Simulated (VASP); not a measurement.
Method: PBEsol GGA, VASP's PBE PAW potentials (set 64) (plane waves; VASP).

VASP ran on this input.

File KPOINTS:
```
Automatic mesh
0
Gamma
11 11 11
0 0 0
```

POSCAR:
```
HgSe
1
   -0.0000000000     2.9357024322     2.9357024322
    2.9357024322     0.0000000000     2.9357024322
    2.9357024322     2.9357024322     0.0000000000
Hg Se
1 1
Direct
  0.0000000000   0.0000000000   0.0000000000
  0.2500000000   0.2500000000   0.2500000000
```

INCAR:
```
# general
SYSTEM  = HgSe
PREC    = Accurate
ENCUT   = 500
LREAL   = .FALSE.
LASPH   = .TRUE.

# electronic loop
EDIFF   = 1E-6
NELM    = 100
ALGO    = Normal
LMAXMIX = 6

# smearing
ISMEAR  = 1
SIGMA   = 0.1

# functional
GGA     = PS

# ions
IBRION  = 2
NSW     = 40
ISIF    = 3
EDIFFG  = -0.02
PSTRESS = 100

# output
LWAVE   = .FALSE.
LCHARG  = .FALSE.
```

POTCAR, in this order: Hg Se (PBE.64 set). Program: vasp_std.

Output of the run:

**OUTCAR**
```
 ion  position               nearest neighbor table
   1  0.000  0.000  0.000-   2 2.54   2 2.54   2 2.54   2 2.54
   2  0.250  0.250  0.250-   1 2.54   1 2.54   1 2.54   1 2.54
  LATTYP: Found a face centered cubic cell.
 ALAT       =     5.8714048644
 Subroutine PRICEL returns:
 Original cell was already a primitive cell.
 Subroutine GETGRP returns: Found 24 space group operations
The static configuration has the point symmetry T_d .
The dynamic configuration has the point symmetry T_d .
 Subroutine INISYM returns: Found 24 space group operations
 Subroutine IBZKPT returns following result:
 Found     56 irreducible k-points:

 Following reciprocal coordinates:
            Coordinates               Weight
  0.000000  0.000000  0.000000      1.000000
  0.090909  0.000000  0.000000      8.000000
  0.181818  0.000000  0.000000      8.000000
  0.272727  0.000000  0.000000      8.000000
  0.363636  0.000000  0.000000      8.000000
  0.454545  0.000000  0.000000      8.000000
  0.090909  0.090909  0.000000      6.000000
  0.181818  0.090909  0.000000     24.000000
  0.272727  0.090909  0.000000     24.000000
  0.363636  0.090909  0.000000     24.000000
  0.454545  0.090909  0.000000     24.000000
 -0.454545  0.090909  0.000000     24.000000
 -0.363636  0.090909  0.000000     24.000000
 -0.272727  0.090909  0.000000     24.000000
 -0.181818  0.090909  0.000000     24.000000
 -0.090909  0.090909  0.000000     12.000000
  0.181818  0.181818  0.000000      6.000000
  0.272727  0.181818  0.000000     24.000000
  0.363636  0.181818  0.000000     24.000000
  0.454545  0.181818  0.000000     24.000000
 -0.454545  0.181818  0.000000     24.000000
 -0.363636  0.181818  0.000000     24.000000
 -0.272727  0.181818  0.000000     24.000000
 -0.181818  0.181818  0.000000     12.000000
...
```

File OSZICAR:
```
       N       E                     dE             d eps       ncg     rms          rms(c)
DAV:   1     0.111175749456E+03    0.11118E+03   -0.86420E+03  1472   0.121E+03
DAV:   2    -0.547956062075E+00   -0.11172E+03   -0.10585E+03  1626   0.281E+02
DAV:   3    -0.491998566663E+01   -0.43720E+01   -0.43529E+01  1751   0.573E+01
DAV:   4    -0.494070320745E+01   -0.20718E-01   -0.20715E-01  1576   0.404E+00
DAV:   5    -0.494081053463E+01   -0.10733E-03   -0.10733E-03  1741   0.275E-01    0.108E+01
DAV:   6    -0.462867338786E+01    0.31214E+00   -0.64030E-01  1850   0.132E+01    0.791E+00
DAV:   7    -0.461197149935E+01    0.16702E-01   -0.17970E-01  1536   0.372E+00    0.294E+00
DAV:   8    -0.460903736867E+01    0.29341E-02   -0.27722E-02  1536   0.253E+00    0.267E-01
DAV:   9    -0.460869828193E+01    0.33909E-03   -0.25452E-03  1656   0.844E-01    0.917E-02
DAV:  10    -0.460869006544E+01    0.82165E-05   -0.14779E-04  1546   0.145E-01    0.290E-02
DAV:  11    -0.460869850305E+01   -0.84376E-05   -0.62094E-05  1566   0.115E-01    0.216E-02
DAV:  12    -0.460869393033E+01    0.45727E-05   -0.20479E-05  1591   0.764E-02    0.438E-03
DAV:  13    -0.460869405604E+01   -0.12571E-06   -0.19303E-06  1311   0.103E-02
   1 F= -.14503786E+01 E0= -.14504345E+01  d E =-.145038E+01
```

File OUTCAR:
```
------------------------ aborting loop because EDIFF is reached ----------------------------------------
  FORCE on cell =-STRESS in cart. coord.  units (eV):
  Direction    XX          YY          ZZ          XY          YZ          ZX
  --------------------------------------------------------------------------------------
  Total        3.1367758      3.1367758      3.1367758      0.0000000     -0.0000000      0.0000000
  in kB       99.3180004     99.3180004     99.3180004      0.0000000     -0.0000000      0.0000000
  external PRESSURE =      -0.6819996 kB  Pullay stress =     100.0000000 kB
  volume of cell :       50.60
      direct lattice vectors                 reciprocal lattice vectors
     0.000000000  2.935702432  2.935702432    -0.170316989  0.170316989  0.170316989
     2.935702432  0.000000000  2.935702432     0.170316989 -0.170316989  0.170316989
     2.935702432  2.935702432  0.000000000     0.170316989  0.170316989 -0.170316989
  FREE ENERGIE OF THE ION-ELECTRON SYSTEM (eV)
  ---------------------------------------------------
  free  energy   TOTEN  =        -4.6086940560 eV

  energy  without entropy=       -4.6088620048  energy(sigma->0) =       -4.60875004
  enthalpy is  TOTEN    =        -1.4503785596 eV   P V=        3.1583154964

 reached required accuracy - stopping structural energy minimisation
```
(Selected blocks of OUTCAR.)

### OUTCAR
```
 val. band max:        2.6039396586   @ k =   0.0909   0.0000   0.0000

 cond. band min:       2.7145627771   @ k =   0.0000   0.0000   0.0000


 Fermi energy:         2.7035508971

 k-point     1 :       0.0000    0.0000    0.0000
  band No.  band energies     occupation
      1     -11.6272      2.00000
      2      -5.1888      2.00000
      3      -5.1888      2.00000
      4      -5.1888      2.00000
      5      -4.2398      2.00000
      6      -4.2398      2.00000
      7       1.8050      2.00000
      8       2.7146      0.81487
      9       2.7146      0.81487
     10       2.7146      0.81486
     11       7.9607      0.00000
     12       7.9607      0.00000
     13       7.9607      0.00000

 k-point     2 :       0.0909    0.0000    0.0000
  band No.  band energies     occupation
      1     -11.5815      2.00000
      2      -5.1803      2.00000
      3      -5.1681      2.00000
      4      -5.1681      2.00000
      5      -4.2423      2.00000
      6      -4.2423      2.00000
      7       1.1639      2.00000
      8       2.6039      2.04944
      9       2.6039      2.04944
     10       3.1478     -0.00000
     11       7.7291      0.00000
     12       8.1044      0.00000
     13       8.1044      0.00000

 k-point     3 :       0.1818    0.0000    0.0000
  band No.  band energies     occupation
      1     -11.4562      2.00000
      2      -5.1317      2.00000
      3      -5.1145      2.00000
      4      -5.1145      2.00000
      5      -4.2440      2.00000
      6      -4.2440      2.00000
      7       0.0647      2.00000
      8       2.3252      2.00000
      9       2.3252      2.00000
     10       3.5966     -0.00000
     11       7.6557      0.00000
     12       8.4322      0.00000
     13       8.4322      0.00000

 k-point     4 :       0.2727    0.0000    0.0000
  band No.  band energies     occupation
      1     -11.2863      2.00000
      2      -5.0513      2.00000
      3      -5.0513      2.00000
...
```

Unless said otherwise, spin-orbit coupling is left out, though it shifts the bands of the heavy elements here.

The compound is HgSe in the zinc blende structure. It was relaxed first under an external pressure of 10 GPa.
